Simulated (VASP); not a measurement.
Calculation: PBE GGA, VASP's PBE PAW potentials (set 64) (plane waves; VASP 6.6.1).

Input for VASP

POSCAR:
```
HfB2
1
    1.5700000000    -2.7193200000     0.0000000000
    1.5700000000     2.7193200000     0.0000000000
    0.0000000000     0.0000000000     3.4800000000
Hf B
1 2
Direct
  0.0000000000   0.0000000000   0.0000000000
  0.3333330000   0.6666670000   0.5000000000
  0.6666670000   0.3333330000   0.5000000000
```

KPOINTS:
```
Automatic mesh
0
Monkhorst Pack
  11 11 9
0 0 0
```

INCAR:
```
SYSTEM = HfB2
PREC = Accurate
ENCUT = 520
EDIFF = 1E-6
NELM = 100
ALGO = Normal
LREAL = .FALSE.
LASPH = .TRUE.
ISMEAR = 1
SIGMA = 0.1
GGA = PE
LMAXMIX = 6
LWAVE = .FALSE.
LCHARG = .FALSE.
ISIF = 2
```

POTCAR, in this order: Hf_pv B (PBE.64 set). Program: vasp_std.

Output

**OSZICAR**
```
       N       E                     dE             d eps       ncg     rms          rms(c)
DAV:   1     0.279191431238E+02    0.27919E+02   -0.84450E+03  1920   0.127E+03
DAV:   2    -0.269695230961E+02   -0.54889E+02   -0.51277E+02  2344   0.236E+02
DAV:   3    -0.287662165403E+02   -0.17967E+01   -0.17523E+01  2536   0.328E+01
DAV:   4    -0.287808521404E+02   -0.14636E-01   -0.14622E-01  2356   0.320E+00
DAV:   5    -0.287810042848E+02   -0.15214E-03   -0.15214E-03  2480   0.261E-01    0.525E+01
DAV:   6    -0.265215913161E+02    0.22594E+01   -0.51959E+00  2288   0.150E+01    0.384E+01
DAV:   7    -0.264749885288E+02    0.46603E-01   -0.16404E+00  2400   0.890E+00    0.117E+01
DAV:   8    -0.264095312059E+02    0.65457E-01   -0.46730E-01  2284   0.479E+00    0.182E+00
DAV:   9    -0.264051179562E+02    0.44132E-02   -0.32296E-02  2268   0.140E+00    0.259E-01
DAV:  10    -0.264050837817E+02    0.34174E-04   -0.92770E-04  2376   0.255E-01    0.352E-01
DAV:  11    -0.264050849589E+02   -0.11772E-05   -0.11728E-04  2336   0.854E-02    0.191E-01
DAV:  12    -0.264050799532E+02    0.50058E-05   -0.13168E-05  2364   0.311E-02    0.184E-02
DAV:  13    -0.264050801190E+02   -0.16585E-06   -0.50473E-07  1332   0.719E-03
   1 F= -.26405080E+02 E0= -.26405096E+02  d E =0.481503E-04
```

**OUTCAR**
```
------------------------ aborting loop because EDIFF is reached ----------------------------------------
  FORCE on cell =-STRESS in cart. coord.  units (eV):
  Direction    XX          YY          ZZ          XY          YZ          ZX
  --------------------------------------------------------------------------------------
  Total        0.1580500      0.1580500      0.2130145      0.0000000     -0.0000000      0.0000000
  in kB        8.5218871      8.5218885     11.4855146      0.0000000     -0.0000000      0.0000000
  external PRESSURE =       9.5097634 kB  Pullay stress =       0.0000000 kB
  volume of cell :       29.71
      direct lattice vectors                 reciprocal lattice vectors
     1.570000000 -2.719320000  0.000000000     0.318471338 -0.183869497  0.000000000
     1.570000000  2.719320000  0.000000000     0.318471338  0.183869497  0.000000000
     0.000000000  0.000000000  3.480000000     0.000000000  0.000000000  0.287356322
 POSITION                                       TOTAL-FORCE (eV/Angst)
 -----------------------------------------------------------------------------------
      0.00000      0.00000      0.00000        -0.000000      0.000000     -0.000000
      1.57000      0.90644      1.74000         0.000000     -0.000000     -0.000000
      1.57000     -0.90644      1.74000        -0.000000      0.000000      0.000000
 -----------------------------------------------------------------------------------
    total drift:                                0.000000     -0.000000      0.000000
  FREE ENERGIE OF THE ION-ELECTRON SYSTEM (eV)
  ---------------------------------------------------
  free  energy   TOTEN  =       -26.4050801190 eV

  energy  without entropy=      -26.4051282693  energy(sigma->0) =      -26.40509617
```
(Selected blocks of OUTCAR.)

File OUTCAR:
```
 val. band max:        7.4924058653   @ k =   0.1818   0.1818   0.1111

 cond. band min:       7.6467778393   @ k =   0.2727   0.1818   0.0000


 Fermi energy:         7.6174694462

 k-point     1 :       0.0000    0.0000    0.0000
  band No.  band energies     occupation
      1     -22.9675      2.00000
      2     -22.4684      2.00000
      3     -22.4683      2.00000
      4      -6.0833      2.00000
      5       4.6668      2.00000
      6       4.7734      2.00000
      7       4.7735      2.00000
      8       4.8893      2.00000
      9      11.6949      0.00000
     10      11.6949      0.00000
     11      12.3317      0.00000
     12      12.3345      0.00000

 k-point     2 :       0.0909   -0.0000    0.0000
  band No.  band energies     occupation
      1     -22.9571      2.00000
      2     -22.5327      2.00000
      3     -22.4826      2.00000
      4      -5.9049      2.00000
      5       4.2719      2.00000
      6       4.7367      2.00000
      7       4.7619      2.00000
      8       4.8452      2.00000
      9      11.1029      0.00000
     10      11.5705      0.00000
     11      11.6013      0.00000
     12      11.9102      0.00000

 k-point     3 :       0.1818    0.0000    0.0000
  band No.  band energies     occupation
      1     -22.9290      2.00000
      2     -22.7015      2.00000
      3     -22.5206      2.00000
      4      -5.3926      2.00000
      5       3.1143      2.00000
      6       4.3817      2.00000
      7       4.6940      2.00000
      8       5.2424      2.00000
      9       9.9795      0.00000
     10      11.2596      0.00000
     11      11.3613      0.00000
     12      11.9634      0.00000

 k-point     4 :       0.2727   -0.0000    0.0000
  band No.  band energies     occupation
      1     -22.9149      2.00000
      2     -22.8920      2.00000
      3     -22.5698      2.00000
      4      -4.6020      2.00000
      5       1.7380      2.00000
      6       4.0019      2.00000
...
```

Unless said otherwise, spin-orbit coupling is left out, though it shifts the bands of the heavy elements here.

The compound is HfB2 in the AlB2 type structure. The cell was not relaxed at this level. HfB2 is a metal: the apparent gap between the printed valence band maximum and conduction band minimum is an artefact of the k-mesh, whose points miss the places where bands cross the Fermi level. The run is one of a series of settings (KPOINTS 11×11×9 Monkhorst-Pack mesh against the base run), some of them coarse on purpose.
